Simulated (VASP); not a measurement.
Method: PBEsol GGA, VASP's PBE PAW potentials (set 64) (plane waves; VASP 6.6.1).

VASP input:

KPOINTS:
```
k-points along high-symmetry lines
15
Line-mode
Reciprocal
  0.000000   0.000000   0.000000 ! GAMMA
  0.000000   0.500000   0.000000 ! X

  0.000000   0.500000   0.000000 ! X
  0.500000   0.500000   0.000000 ! M

  0.500000   0.500000   0.000000 ! M
  0.000000   0.000000   0.000000 ! GAMMA

  0.000000   0.000000   0.000000 ! GAMMA
  0.500000   0.500000   0.500000 ! R

  0.500000   0.500000   0.500000 ! R
  0.000000   0.500000   0.000000 ! X

  0.500000   0.500000   0.500000 ! R
  0.500000   0.500000   0.000000 ! M
```

**INCAR**
```
! general
SYSTEM =Pt3Ti
PREC   =Accurate
ENCUT  =400
LREAL  =.FALSE.
LASPH  =.TRUE.
ICHARG =11

! electronic loop
EDIFF  =1E-7
NELM   =100
ALGO   =Normal
LMAXMIX=6

! smearing
ISMEAR =0
SIGMA  =0.05

! functional
GGA    =PS

! output
LWAVE  =.FALSE.
LCHARG =.FALSE.
LORBIT =11
```

POSCAR:
```
Pt3Ti
1
    3.8978672699     0.0000000000     0.0000000000
    0.0000000000     3.8978672699     0.0000000000
    0.0000000000     0.0000000000     3.8978672699
Ti Pt
1 3
Direct
  0.0000000000   0.0000000000   0.0000000000
  0.0000000000   0.5000000000   0.5000000000
  0.5000000000   0.0000000000   0.5000000000
  0.5000000000   0.5000000000   0.0000000000
```

POTCAR, in this order: Ti_sv Pt (PBE.64 set). Program: vasp_std. Read from the step before: CHGCAR.

The resulting files:

### OSZICAR
```
       N       E                     dE             d eps       ncg     rms          rms(c)
DAV:   1     0.327396358869E+03    0.32740E+03   -0.18499E+04  4500   0.151E+03
DAV:   2    -0.385909476159E+01   -0.33126E+03   -0.32388E+03  5014   0.402E+02
DAV:   3    -0.294930727951E+02   -0.25634E+02   -0.24633E+02  6757   0.981E+01
DAV:   4    -0.303391022676E+02   -0.84603E+00   -0.83244E+00  5376   0.176E+01
DAV:   5    -0.303714801029E+02   -0.32378E-01   -0.32228E-01  6668   0.318E+00
DAV:   6    -0.303720751179E+02   -0.59501E-03   -0.59342E-03  5626   0.369E-01
DAV:   7    -0.303720987117E+02   -0.23594E-04   -0.23570E-04  6791   0.504E-02
DAV:   8    -0.303720989279E+02   -0.21616E-06   -0.21609E-06  5404   0.530E-03
DAV:   9    -0.303720989372E+02   -0.93019E-08   -0.93375E-08  4231   0.766E-04
   1 F= -.30372099E+02 E0= -.30367671E+02  d E =-.885575E-02
```

### OUTCAR
```
 val. band max:       11.7112533292   @ k =   0.0357   0.0357   0.0357

 cond. band min:      11.7280909018   @ k =   0.0357   0.0357   0.0000



 k-point     1 :       0.0000    0.0000    0.0000
  band No.  band energies     occupation
      1     -46.2637      2.00000
      2     -22.5919      2.00000
      3     -22.5919      2.00000
      4     -22.5919      2.00000
      5       1.4187      2.00000
      6       4.2560      2.00000
      7       4.6112      2.00000
      8       4.6112      2.00000
      9       4.9262      2.00000
     10       4.9262      2.00000
     11       4.9262      2.00000
     12       8.0627      2.00000
     13       8.0627      2.00000
     14       8.0627      2.00000
     15      10.0175      2.00000
     16      10.0175      2.00000
     17      11.1778      2.00000
     18      11.7480      0.54355
     19      11.7480      0.54354
     20      11.7480      0.54354
     21      13.0854      0.00000
     22      13.0854      0.00000
     23      13.2323      0.00000
     24      13.2323      0.00000
     25      13.2325      0.00000

 k-point     2 :       0.0000    0.0357    0.0000
  band No.  band energies     occupation
      1     -46.2636      2.00000
      2     -22.5922      2.00000
      3     -22.5919      2.00000
      4     -22.5919      2.00000
      5       1.4359      2.00000
      6       4.2670      2.00000
      7       4.6175      2.00000
      8       4.6255      2.00000
      9       4.9325      2.00000
     10       4.9367      2.00000
     11       4.9367      2.00000
     12       8.0520      2.00000
     13       8.0681      2.00000
     14       8.0681      2.00000
     15      10.0026      2.00000
     16      10.0198      2.00000
     17      11.1621      2.00000
     18      11.6507      1.96799
     19      11.6507      1.96799
     20      11.7480      0.54271
     21      12.9875      0.00000
     22      13.0769      0.00000
     23      13.1829      0.00000
     24      13.1829      0.00000
...
```

The density is held fixed in this step, so its total energy and stress have no physical meaning. Unless said otherwise, spin-orbit coupling is left out, though it shifts the bands of the heavy elements here.

The compound is Pt3Ti in the L1_2 structure. It was relaxed first. It is a metal: the "val. band max" and "cond. band min" lines only give the sampled levels nearest the Fermi level on either side, not a gap. The Fermi level and occupations of this step come from the path's k-points alone, not from a mesh over the whole zone.
